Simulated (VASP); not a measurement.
Calculation: optB88-vdW, VASP's PBE PAW potentials (set 64) (plane waves; VASP).

The input files of a VASP run:

**KPOINTS**
```
Regular mesh
0
G
 8 8 8
```

### INCAR
```
AGGAC  =  0.0
ALGO  =  Normal
EDIFF  =  1E-7
ENCUT  =  520
GGA  =  BO
ISIF  =  2
ISMEAR  =  1
LASPH  =  .TRUE.
LCHARG  =  .FALSE.
LMAXMIX  =  4
LREAL  =  .FALSE.
LUSE_VDW  =  .TRUE.
LWAVE  =  .FALSE.
NELM  =  100
PARAM1  =  0.1833333333
PARAM2  =  0.22
PREC  =  Accurate
SIGMA  =  0.1
SYSTEM  =  Mg2Sn
```

**POSCAR**
```
Mg2Sn
1
    0.0000000000     3.4527603231     3.4527603231
    3.4527603231     0.0000000000     3.4527603231
    3.4527603231     3.4527603231     0.0000000000
Mg Sn
2 1
Direct
  0.2500000000   0.2500000000   0.2500000000
  0.7500000000   0.7500000000   0.7500000000
  1.0000000000   0.0000000000   1.0000000000
```

POTCAR, in this order: Mg Sn_d (PBE.64 set). Program: vasp_std.

Unless said otherwise, spin-orbit coupling is left out, though it shifts the bands of the heavy elements here.

Problem. What does the run give for the energy per atom (σ→0), pressure, band gap (on the k-mesh)?

Solution. 
```yaml
energy per atom (σ→0): -0.387 eV/atom
band gap (on the k-mesh): none (metal, semimetal or under 0.01 eV)
pressure: -2.19 GPa
```

OSZICAR:
```
...
DAV:   8    -0.116132270937E+01   -0.43065E-02   -0.18403E-02   904   0.191E+00    0.188E-01
DAV:   9    -0.116187012420E+01   -0.54741E-03   -0.17510E-03   919   0.551E-01    0.317E-02
DAV:  10    -0.116187134144E+01   -0.12172E-05   -0.13371E-04   870   0.776E-02    0.112E-02
DAV:  11    -0.116188081118E+01   -0.94697E-05   -0.27967E-05   809   0.581E-02    0.693E-03
DAV:  12    -0.116188081645E+01   -0.52694E-08   -0.10826E-06   999   0.161E-02    0.429E-03
DAV:  13    -0.116188100669E+01   -0.19023E-06   -0.65584E-07   894   0.108E-02    0.437E-04
DAV:  14    -0.116188098671E+01    0.19977E-07   -0.19624E-08   472   0.130E-03
   1 F= -.11618810E+01 E0= -.11619535E+01  d E =0.217413E-03
```

The compound is Mg2Sn in the antifluorite structure. This cell is one point of a volume scan, at 1.06 of the reference volume.
